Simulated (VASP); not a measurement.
All values below come from PBE GGA, VASP's PBE PAW potentials (set 64) (plane waves; VASP).

A VASP calculation is set up with these files.

### POSCAR
```
Ti23O48
1
    9.3112496639     0.0000000000     0.0000000000
    0.0000000000     9.3112496639     0.0000000000
    0.0000000000     0.0000000000     8.9060270283
Ti O
23 48
Direct
  0.0000000000   0.0000000000   0.0000000000
  0.2500000000   0.2500000000   0.1666670000
  0.0000000000   0.0000000000   0.3333330000
  0.2500000000   0.2500000000   0.5000000000
  0.0000000000   0.0000000000   0.6666670000
  0.2500000000   0.2500000000   0.8333330000
  0.0000000000   0.5000000000   0.0000000000
  0.2500000000   0.7500000000   0.1666670000
  0.0000000000   0.5000000000   0.3333330000
  0.2500000000   0.7500000000   0.5000000000
  0.0000000000   0.5000000000   0.6666670000
  0.2500000000   0.7500000000   0.8333330000
  0.5000000000   0.0000000000   0.0000000000
  0.7500000000   0.2500000000   0.1666670000
  0.5000000000   0.0000000000   0.3333330000
  0.7500000000   0.2500000000   0.5000000000
  0.5000000000   0.0000000000   0.6666670000
  0.7500000000   0.2500000000   0.8333330000
  0.5041320000   0.4961070000   0.9983610000
  0.7500000000   0.7500000000   0.1666670000
  0.7500000000   0.7500000000   0.5000000000
  0.5029110000   0.5046480000   0.6692820000
  0.7500000000   0.7500000000   0.8333330000
  0.1525000000   0.1525000000   0.0000000000
  0.4025000000   0.0975000000   0.1666670000
  0.0975000000   0.4025000000   0.1666670000
  0.3475000000   0.3475000000   0.0000000000
  0.1525000000   0.1525000000   0.3333330000
  0.4025000000   0.0975000000   0.5000000000
  0.0975000000   0.4025000000   0.5000000000
  0.3510170000   0.3450300000   0.3296060000
  0.1525000000   0.1525000000   0.6666670000
  0.4025000000   0.0975000000   0.8333330000
  0.0975000000   0.4025000000   0.8333330000
  0.3475000000   0.3475000000   0.6666670000
  0.1525000000   0.6525000000   0.0000000000
  0.3998600000   0.6013940000   0.1687380000
  0.0975000000   0.9025000000   0.1666670000
  0.3475000000   0.8475000000   0.0000000000
  0.1525000000   0.6525000000   0.3333330000
  0.4073910000   0.6006210000   0.4997920000
  0.0975000000   0.9025000000   0.5000000000
  0.3475000000   0.8475000000   0.3333330000
  0.1525000000   0.6525000000   0.6666670000
  0.4025000000   0.5975000000   0.8333330000
  0.0975000000   0.9025000000   0.8333330000
  0.3475000000   0.8475000000   0.6666670000
  0.6525000000   0.1525000000   0.0000000000
  0.9025000000   0.0975000000   0.1666670000
  0.6021420000   0.4019850000   0.1654480000
  0.8475000000   0.3475000000   0.0000000000
  0.6525000000   0.1525000000   0.3333330000
  0.9025000000   0.0975000000   0.5000000000
  0.5974830000   0.4003670000   0.5024620000
  0.8475000000   0.3475000000   0.3333330000
  0.6525000000   0.1525000000   0.6666670000
  0.9025000000   0.0975000000   0.8333330000
  0.5975000000   0.4025000000   0.8333330000
  0.8475000000   0.3475000000   0.6666670000
  0.6525000000   0.6525000000   0.0000000000
  0.9025000000   0.5975000000   0.1666670000
  0.5975000000   0.9025000000   0.1666670000
  0.8475000000   0.8475000000   0.0000000000
  0.6501770000   0.6519950000   0.3303050000
  0.9025000000   0.5975000000   0.5000000000
  0.5975000000   0.9025000000   0.5000000000
  0.8475000000   0.8475000000   0.3333330000
  0.6525000000   0.6525000000   0.6666670000
  0.9025000000   0.5975000000   0.8333330000
  0.5975000000   0.9025000000   0.8333330000
  0.8475000000   0.8475000000   0.6666670000
```

**INCAR**
```
MAGMOM=71*0.0423
ENCUT=400
SYSTEM=Ti23O48
ISMEAR=0   # Gaussian
LASPH=.True.   # aspherical one-centre terms
LORBIT=10
IBRION=2   # conjugate gradients
ALGO=Fast   # Davidson, then RMM-DIIS
SIGMA=0.05   # width (eV)
PREC=Normal
NELMIN=4
ISIF=2
LMAXMIX=4   # l cut-off of mixed one-centre charges
LWAVE=.False.
NELM=100
LREAL=Auto   # projection in real space or not
NUPDOWN=3
LCHARG=.False.
NELECT=381.0
ISYM=0
ISPIN=2   # spin-polarised
GGA=PE   # PBE
NSW=60   # most ionic steps
EDIFF=1E-5   # SCF stop (eV)
EDIFFG=-0.03   # ionic stop
```

File KPOINTS:
```
Automatic mesh
0
Gamma
1 1 1
0 0 0
```

POTCAR, in this order: Ti O (PBE.64 set). Program: vasp_gam.

The cell is charged, with a uniform compensating background. NUPDOWN holds the total moment at 3 μB, so this needn't be the lowest spin state. The supercell is sampled at Γ alone, which is coarse: total energies, pressure and levels can be off, energies of defects by several tenths of an eV.

**Question.** Predict the energy per atom (σ→0).

**Answer.** 
```yaml
energy per atom (σ→0): -8.610 eV/atom
```

File OSZICAR:
```
...
DAV:   1    -0.611325179414E+03    0.73576E-03   -0.81930E-01   932   0.222E+00    0.195E-01
RMM:   2    -0.611326759910E+03   -0.15805E-02   -0.20386E-02   920   0.405E-01    0.269E-01
RMM:   3    -0.611327139021E+03   -0.37911E-03   -0.43498E-03   983   0.173E-01    0.147E-01
RMM:   4    -0.611327083152E+03    0.55869E-04   -0.96942E-04  1001   0.778E-02    0.132E-01
RMM:   5    -0.611327030929E+03    0.52223E-04   -0.21826E-04   938   0.459E-02    0.768E-02
RMM:   6    -0.611327025221E+03    0.57075E-05   -0.11963E-04   930   0.266E-02    0.408E-02
RMM:   7    -0.611327027233E+03   -0.20116E-05   -0.20045E-05   556   0.120E-02
  18 F= -.61132703E+03 E0= -.61132536E+03  d E =-.111210E-02  mag=     3.0000
```

The cell is a supercell with a defect, built from TiO2 (rutile): vac_Ti, charge -1.
